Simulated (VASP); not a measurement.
# ZnCdTeSe (an interface model) in VASP: further runs, part 2 of 2

VASP 6.6.1. Earlier steps stand in the parts before.

**5. Single point, PBEsol**

This run uses another cell than the first one, of 28.22 Å³/atom, 1.004 times its volume.

Input file INCAR:

```
SYSTEM = ZnCdTeSe
PREC = Accurate
ENCUT = 520
EDIFF = 1E-6
ISMEAR = 0
SIGMA = 0.02
LREAL = Auto
LASPH = .TRUE.
NELM = 60
ALGO = Fast
ISIF = 2
LWAVE = .FALSE.
LCHARG = .FALSE.
GGA = PS
NBANDS = 86
```

Input file KPOINTS:

```
Automatic mesh
0
G
  6 4 1
  0 0 0
```

Input file POSCAR:

```
ZnCdTeSe
1.0
    4.3055731906      0.0000000000      0.0000000000
    0.0000000000      6.0890000000      0.0000000000
    0.0000000000      0.0000000000     17.2222927626
Cd Se Zn Te
4 4 4 4
Direct
    0.0000000000      0.0000000000      0.0000000000
    0.5000000000      0.5000000000      0.1250000000
    0.0000000000      0.0000000000      0.2500000000
    0.5000000000      0.5000000000      0.3750000000
    0.5000000000      0.2500000000      0.0000000000
    0.0000000000      0.7500000000      0.1250000000
    0.5000000000      0.2500000000      0.2500000000
    0.0000000000      0.7500000000      0.3750000000
    0.0000000000      0.0000000000      0.5000000000
    0.5000000000      0.5000000000      0.6250000000
    0.0000000000      0.0000000000      0.7500000000
    0.5000000000      0.5000000000      0.8750000000
    0.5000000000      0.2500000000      0.5000000000
    0.0000000000      0.7500000000      0.6250000000
    0.5000000000      0.2500000000      0.7500000000
    0.0000000000      0.7500000000      0.8750000000
```

Potentials or basis: VASP PAW PBE potentials, release 64 (Cd, Se, Zn, Te).

Command:

```console
$ cat potpaw_PBE.64/Cd/POTCAR potpaw_PBE.64/Se/POTCAR potpaw_PBE.64/Zn/POTCAR potpaw_PBE.64/Te/POTCAR > POTCAR
$ mpirun -np 1 vasp_std > vasp.out
```

OUTCAR:

```text
SYSTEM = ZnCdTeSe
   PREC = Accurate
   ENCUT = 520
   EDIFF = 1E-6
   ISMEAR = 0
   LREAL = Auto
   LASPH = .TRUE.
   NELM = 60
   ISIF = 2
   GGA = PS

 ion  position               nearest neighbor table
   1  0.000  0.000  0.000-   5 2.64   5 2.64  16 2.64   6 2.64
   2  0.500  0.500  0.125-   6 2.64   6 2.64   7 2.64   5 2.64
   3  0.000  0.000  0.250-   7 2.64   7 2.64   8 2.64   6 2.64
   4  0.500  0.500  0.375-   8 2.64   8 2.64  13 2.64   7 2.64
   5  0.500  0.250  0.000-   1 2.64   1 2.64  12 2.64   2 2.64
   6  0.000  0.750  0.125-   2 2.64   2 2.64   3 2.64   1 2.64
[... 8 lines left out ...]
  15  0.500  0.250  0.750-  11 2.64  11 2.64  12 2.64  10 2.64
  16  0.000  0.750  0.875-  12 2.64  12 2.64   1 2.64  11 2.64

  LATTYP: Found a simple orthorhombic cell.
 ALAT       =     4.3055731906
 B/A-ratio  =     1.4142135624
 C/A-ratio  =     4.0000000000

  Lattice vectors:

 A1 = (   4.3055731906,   0.0000000000,   0.0000000000)
 A2 = (   0.0000000000,   6.0890000000,   0.0000000000)
 A3 = (   0.0000000000,   0.0000000000,  17.2222927626)
[... 198 lines left out ...]
 fundamental gap:      0.7489225447
 Fermi energy:         2.1044310943

 k-point     1 :       0.0000    0.0000    0.0000
  band No.  band energies     occupation
      1     -10.6590      2.00000
      2     -10.4632      2.00000
      3     -10.3016      2.00000
      4     -10.2451      2.00000
      5      -9.6177      2.00000
      6      -9.2630      2.00000
[... 1033 lines left out ...]
     83       6.7788      0.00000
     84       6.7856      0.00000
 [bands above 84 left out]

------------------------ aborting loop because EDIFF is reached ----------------------------------------

  FORCE on cell =-STRESS in cart. coord.  units (eV):
  Direction    XX          YY          ZZ          XY          YZ          ZX
  --------------------------------------------------------------------------------------
  -------------------------------------------------------------------------------------
  Total       -0.3656294     -0.0041956      1.6170225      0.0000000      0.0000000      0.0000000
  in kB       -1.2974296     -0.0148880      5.7379761      0.0000000      0.0000000      0.0000000
  external PRESSURE =       1.4752195 kB  Pullay stress =       0.0000000 kB

 VOLUME and BASIS-vectors are now :
 -----------------------------------------------------------------------------
  energy-cutoff  :      520.00
  volume of cell :      451.51
      direct lattice vectors                 reciprocal lattice vectors
     4.305573191  0.000000000  0.000000000     0.232257113  0.000000000  0.000000000
     0.000000000  6.089000000  0.000000000     0.000000000  0.164230580  0.000000000
     0.000000000  0.000000000 17.222292763     0.000000000  0.000000000  0.058064278

 POSITION                                       TOTAL-FORCE (eV/Angst)
 -----------------------------------------------------------------------------------
      0.00000      0.00000      0.00000         0.000000      0.562909      0.761086
      2.15279      3.04450      2.15279         0.000000      0.003328     -0.010985
      0.00000      0.00000      4.30557         0.000000      0.003328      0.010985
      2.15279      3.04450      6.45836         0.000000      0.562909     -0.761086
      2.15279      1.52225      0.00000         0.000000      0.512922     -0.561273
      0.00000      4.56675      2.15279         0.000000      0.021967      0.056634
[... 8 lines left out ...]
      2.15279      1.52225     12.91672         0.000000     -0.046078      0.064852
      0.00000      4.56675     15.06951         0.000000     -0.733712     -0.838644
 -----------------------------------------------------------------------------------
    total drift:                                0.000000     -0.000061      0.000000

  FREE ENERGIE OF THE ION-ELECTRON SYSTEM (eV)
  ---------------------------------------------------
  free  energy   TOTEN  =       -48.0152234070 eV

  energy  without entropy=      -48.0152234070  energy(sigma->0) =      -48.01522341
```

Wall time 12 min (1 thread of Intel Xeon Platinum 8488C (Sapphire Rapids), shared host); peak memory 0.63 GiB.

Results:

| Quantity | Value |
| --- | --- |
| Free energy | -48.0152 eV |
| Pressure | 0.1 GPa |
| Largest force | 1.114 eV/Å |
| Band gap on the k mesh | 0.75 eV, direct |

Forces in eV/Å, atoms in the order of the input:
```
Cd   0.000  0.563  0.761
Cd   0.000  0.003 -0.011
Cd   0.000  0.003  0.011
Cd   0.000  0.563 -0.761
Se   0.000  0.513 -0.561
Se   0.000  0.022  0.057
Se   0.000  0.022 -0.057
Se   0.000  0.513  0.561
Zn   0.000 -0.333 -0.464
Zn   0.000  0.012  0.013
Zn   0.000  0.012 -0.013
Zn   0.000 -0.333  0.464
Te   0.000 -0.734  0.839
Te   0.000 -0.046 -0.065
Te   0.000 -0.046  0.065
Te   0.000 -0.734 -0.839
```

Stress tensor (GPa, compression positive):
```
-0.13  0.00  0.00
 0.00  0.00  0.00
 0.00  0.00  0.57
```

Levels at points of the mesh, in eV from the valence-band top:
| k point | band 70 | band 71 | band 72 | band 73 | band 74 | band 75 |
| --- | --- | --- | --- | --- | --- | --- |
| (0.00, 0.00, 0.00) | -0.04 | -0.04 | 0.00 | 0.75 | 2.40 | 2.47 |
| (0.50, 0.00, 0.00) | -1.81 | -0.90 | -0.90 | 2.53 | 2.53 | 2.62 |
| (0.00, 0.50, 0.00) | -0.86 | -0.86 | -0.86 | 1.92 | 1.92 | 2.56 |
| (0.50, 0.50, 0.00) | -0.87 | -0.86 | -0.86 | 1.91 | 1.91 | 3.50 |

Caveat: the PAW data sets were made with another functional, which shifts forces and pressure a little; spin-orbit coupling is left out, which moves the levels of the heavy elements.

**6. Overview**

| level | cell | gap on the mesh (eV) | pressure (GPa) | largest force (eV/Å) |
| --- | --- | --- | --- | --- |
| r2SCAN | Pmn2_1, 28.11 Å³/atom | 1.12 | 1.2 | 0.06 |
| PBE | Pmn2_1, 28.11 Å³/atom | 0.65 | 2.8 | 0.03 |
| PBEsol | Pmn2_1, 28.11 Å³/atom | 0.55 | 0.0 | 0.02 |
| PBEsol | Pmn2_1, 28.22 Å³/atom | 0.75 | 0.1 | 1.11 |

Alike in all rows: task single point; potentials or basis VASP PAW PBE potentials, release 64 (Cd, Se, Zn, Te); no spin polarisation; k mesh 6 × 4 × 1; cutoff (eV) 520; smearing gaussian 0.02 eV.

On the cell as given the gap runs from 0.55 eV (PBEsol) to 1.12 eV (r2SCAN). The pressure there spans 0.0 GPa (PBEsol) to 2.8 GPa (PBE); a positive pressure means that this level wants a larger cell, a negative one a smaller.

Caveats: spin-orbit coupling is left out, which moves the levels of the heavy elements; the PAW data sets were made with another functional, which shifts forces and pressure a little (some runs).

Total energies depend on the potentials used, so only differences within one code and one set of settings carry meaning.
